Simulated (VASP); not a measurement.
# Zr2CO2 in VASP: single point with LDA

Aim: the single point of Zr2CO2 with LDA.

All numbers are computed with VASP 6.6.1; they aren't measurements. Logs are shortened: lines on timing, memory, paths and dates and some standing lists are left out, and cuts for length are marked.

## 1. The cell of the first run

The cell holds a slab with vacuum, 5 atoms: a = 3.190 Å, b = 3.190 Å, c = 25.720 Å, α = 90.00°, β = 90.00°, γ = 120.00°.

## 2. Single point, LDA

File INCAR:

```
PREC = Accurate
ENCUT = 520
EDIFF = 1E-6
ISMEAR = 0
SIGMA = 0.04
LREAL = False
LASPH = True
NELM = 120
ALGO = Normal
ISIF = 2
LWAVE = False
LCHARG = False
LDIPOL = True
IDIPOL = 3
DIPOL = 0.5 0.5 0.616
GGA = CA
NBANDS = 28
GGA_COMPAT = False
NELMDL = -8
```

File KPOINTS:

```
Automatic mesh
0
Gamma
  12 12 1
```

File POSCAR:

```
Zr2CO2
1.0
    3.1899691411      0.0000000000      0.0000000000
   -1.5949845706      2.7625943135      0.0000000000
    0.0000000000      0.0000000000     25.7200000000
O Zr C
2 2 1
Direct
    0.0000000000      0.0000000000      0.5250161005
    0.3333333333      0.6666666667      0.7062101281
    0.3333333333      0.6666666667      0.5615015339
    0.0000000000      0.0000000000      0.6697331341
    0.6666666667      0.3333333333      0.6156135606
```

Potentials or basis: VASP PAW LDA potentials, release 64 (O, Zr_sv, C).

Started as:

```
$ cat potpaw_LDA.64/O/POTCAR potpaw_LDA.64/Zr_sv/POTCAR potpaw_LDA.64/C/POTCAR > POTCAR
$ mpirun -np 1 vasp_std > vasp.out
```

OUTCAR:

```text
PREC = Accurate
   ENCUT = 520
   EDIFF = 1E-6
   ISMEAR = 0
   LREAL = False
   LASPH = True
   NELM = 120
   ISIF = 2
   GGA = CA
   NELMDL = -8

 ion  position               nearest neighbor table
   1  0.000  0.000  0.525-   3 2.07   3 2.07   3 2.07
   2  0.333  0.667  0.706-   4 2.07   4 2.07   4 2.07
   3  0.333  0.667  0.562-   1 2.07   1 2.07   1 2.07   5 2.31   5 2.31   5 2.31   4 3.34   4 3.34
                             4 3.34
   4  0.000  0.000  0.670-   2 2.07   2 2.07   2 2.07   5 2.31   5 2.31   5 2.31   3 3.34   3 3.34
                             3 3.34
   5  0.667  0.333  0.616-   3 2.31   3 2.31   3 2.31   4 2.31   4 2.31   4 2.31

  LATTYP: Found a hexagonal cell.
 ALAT       =     3.1899691411
 C/A-ratio  =     8.0627739211

  Lattice vectors:

 A1 = (   3.1899691411,   0.0000000000,   0.0000000000)
 A2 = (  -1.5949845706,   2.7625943135,   0.0000000000)
 A3 = (   0.0000000000,   0.0000000000,  25.7200000000)

Analysis of symmetry for initial positions (statically):
=====================================================================
 Subroutine PRICEL returns:
 Original cell was already a primitive cell.

 Routine SETGRP: Setting up the symmetry group for a
 hexagonal supercell.

 Subroutine GETGRP returns: Found 12 space group operations
 (whereof  6 operations were pure point group operations)
 out of a pool of 24 trial point group operations.

The static configuration has the point symmetry C_3v.
 The point group associated with its full space group is D_3d.

Analysis of symmetry for dynamics (positions and initial velocities):
=====================================================================
 Subroutine PRICEL returns:
 Original cell was already a primitive cell.

 Routine SETGRP: Setting up the symmetry group for a
 hexagonal supercell.

 Subroutine GETGRP returns: Found 12 space group operations
 (whereof  6 operations were pure point group operations)
 out of a pool of 24 trial point group operations.

The dynamic configuration has the point symmetry C_3v.
 The point group associated with its full space group is D_3d.

 Subroutine INISYM returns: Found 12 space group operations
 (whereof  6 operations are pure point group operations),
 and found     1 'primitive' translations

----------------------------------------------------------------------------------------

                                     Primitive cell

  volume of cell :     226.6598

  direct lattice vectors                    reciprocal lattice vectors
     3.189969141  0.000000000  0.000000000     0.313482656  0.180989296  0.000000000
    -1.594984571  2.762594314  0.000000000     0.000000000  0.361978592  0.000000000
[... 97 lines left out ...]
   NUPDOWN=      -1.0000    fix difference up-down
   EMIN   =  10.00;   EMAX   =-10.00  energy-range for DOS
   EFERMI =   0.00;   METHOD = LEGACY
   ISMEAR =     0;   SIGMA  =   0.04  broadening in eV -4-tet -1-fermi 0-gaus
   EFERMI_NEDOS =   21; number of points for ismear=-14 and -15
   IALGO  =     38    algorithm
   IMIX   =      4    mixing-type and parameters
     AMIX     =   0.40;   BMIX     =  1.00
     AMIX_MAG =   1.60;   BMIX_MAG =  1.00
  volume/ion in A,a.u.               =      45.33       305.92
  Fermi-wavevector in a.u.,A,eV,Ry     =   0.918269  1.735277 11.472680  0.843218
  Thomas-Fermi vector in A             =   2.043332
   LORBIT       =      0    0 simple, 1 ext, 2 COOP (PROOUT), +10 PAW based schemes
   GGA     = CA    functional components
   LHFCALC =     F    Hartree Fock is set to
   AEXX    =    0.0000 exact exchange contribution
   IVDW    =     0    specifies the selected vdW correction
   LEPSILON=     F    determine dielectric tensor
   LRPA    =     F    only Hartree local field effects (RPA)
 non-spin polarized calculation
 Gauss-broadening in eV      SIGMA  =   0.04
  energy-cutoff  :      520.00
  volume of cell :      226.66
 maximum number of plane-waves:      6145
 NGX is ok and might be reduce to    24
   NGX = 11   NGY = 11   NGZ = 95

 number of electron      39.9999999 magnetization

 dipolmoment           0.000000      0.000000     -0.002153 electrons x Angstroem

 Free energy of the ion-electron system (eV)
  ---------------------------------------------------
  ext. energy  EPLUGINS =         0.00000000
  ---------------------------------------------------
  free energy    TOTEN  =       -51.36637626 eV

  energy without entropy =      -51.36637626  energy(sigma->0) =      -51.36637626

 E-fermi :  -1.7866     XC(G=0):  -3.6188

 val. band max:       -1.9839635351   @ k =   0.0000   0.0000   0.0000
 cond. band min:      -1.2494246598   @ k =   0.5000  -0.0000   0.0000
 fundamental gap:      0.7345388754
 Fermi energy:        -1.7866075601

 k-point     1 :       0.0000    0.0000    0.0000
  band No.  band energies     occupation
      1     -50.2479      2.00000
      2     -50.1927      2.00000
      3     -28.9245      2.00000
      4     -28.5001      2.00000
      5     -28.1024      2.00000
      6     -28.1024      2.00000
[... 578 lines left out ...]
     27       5.2340      0.00000
     28       5.2539      0.00000

------------------------ aborting loop because EDIFF is reached ----------------------------------------

 vacuum level on the upper side and lower side of the slab       (xc-potential included)        -0.143        -0.101

  FORCE on cell =-STRESS in cart. coord.  units (eV):
  Direction    XX          YY          ZZ          XY          YZ          ZX
  --------------------------------------------------------------------------------------
  -------------------------------------------------------------------------------------
  Total        5.0295647      5.0295647      0.1595748     -0.0000000      0.0000000      0.0000000
  in kB       35.5521953     35.5521953      1.1279775     -0.0000000      0.0000000      0.0000000
  external PRESSURE =      24.0774560 kB  Pullay stress =       0.0000000 kB

 VOLUME and BASIS-vectors are now :
 -----------------------------------------------------------------------------
  energy-cutoff  :      520.00
  volume of cell :      226.66
      direct lattice vectors                 reciprocal lattice vectors
     3.189969141  0.000000000  0.000000000     0.313482656  0.180989296  0.000000000
    -1.594984571  2.762594314  0.000000000     0.000000000  0.361978592  0.000000000
     0.000000000  0.000000000 25.720000000     0.000000000  0.000000000  0.038880249

 POSITION                                       TOTAL-FORCE (eV/Angst)
 -----------------------------------------------------------------------------------
      0.00000      0.00000     13.50341        -0.000000      0.000000     -0.055320
     -0.00000      1.84173     18.16372         0.000000     -0.000000      0.055320
     -0.00000      1.84173     14.44182         0.000000     -0.000000      0.011131
      0.00000      0.00000     17.22554        -0.000000      0.000000     -0.011131
      1.59498      0.92086     15.83358        -0.000000      0.000000     -0.000000
 -----------------------------------------------------------------------------------
    total drift:                                0.000000     -0.000000     -0.587109

  FREE ENERGIE OF THE ION-ELECTRON SYSTEM (eV)
  ---------------------------------------------------
  free  energy   TOTEN  =       -51.3663762622 eV

  energy  without entropy=      -51.3663762622  energy(sigma->0) =      -51.36637626

 vacuum level on the upper side and lower side of the slab         3.596         3.640
```

OSZICAR:

```text
N       E                     dE             d eps       ncg     rms          rms(c)
DAV:   1     0.401829803416E+03    0.40183E+03   -0.19769E+04  1224   0.120E+03
DAV:   2    -0.147131277034E+02   -0.41654E+03   -0.40827E+03  1344   0.348E+02
DAV:   3    -0.578202643626E+02   -0.43107E+02   -0.42726E+02  1524   0.103E+02
[... 18 lines left out ...]
DAV:  22    -0.513663524578E+02   -0.38922E-04   -0.17034E-06  1148   0.562E-03    0.167E-03
DAV:  23    -0.513663692102E+02   -0.16752E-04   -0.67237E-07  1048   0.294E-03    0.853E-04
DAV:  24    -0.513663742855E+02   -0.50753E-05   -0.19614E-07   992   0.164E-03    0.286E-04
DAV:  25    -0.513663756115E+02   -0.13260E-05   -0.51522E-08   832   0.888E-04    0.131E-04
DAV:  26    -0.513663762622E+02   -0.65071E-06   -0.21060E-08   772   0.602E-04
   1 F= -.51366376E+02 E0= -.51366376E+02  d E =-.839372E-14
```

stdout:

```text
POSCAR found type information on POSCAR O ZrC
 POSCAR found :  3 types and       5 ions
 scaLAPACK will be used
 LDA part: xc-table for (Slater(with rela. corr.)+CA(PZ))
 , standard interpolation
 POSCAR, INCAR and KPOINTS ok, starting setup
 FFT: planning ... GRIDC
 FFT: planning ... GRID_SOFT
 FFT: planning ... GRID
 WAVECAR not read
 entering main loop
```

Run time: 2.6 min. Hardware: 1 thread of Intel Xeon 8481C, shared host; peak memory 0.33 GiB.

Results:

```
Free energy            : -51.3664 eV
Largest force          : 0.055 eV/Å
Band gap on the k mesh : 0.73 eV (least direct gap 1.68 eV)
```

Forces on the atoms (eV/Å):
```
O    0.000  0.000 -0.055
O    0.000  0.000  0.055
Zr   0.000  0.000  0.011
Zr   0.000  0.000 -0.011
C    0.000  0.000  0.000
```

Caveat: semilocal functionals underestimate gaps, and a narrow one can read as zero.
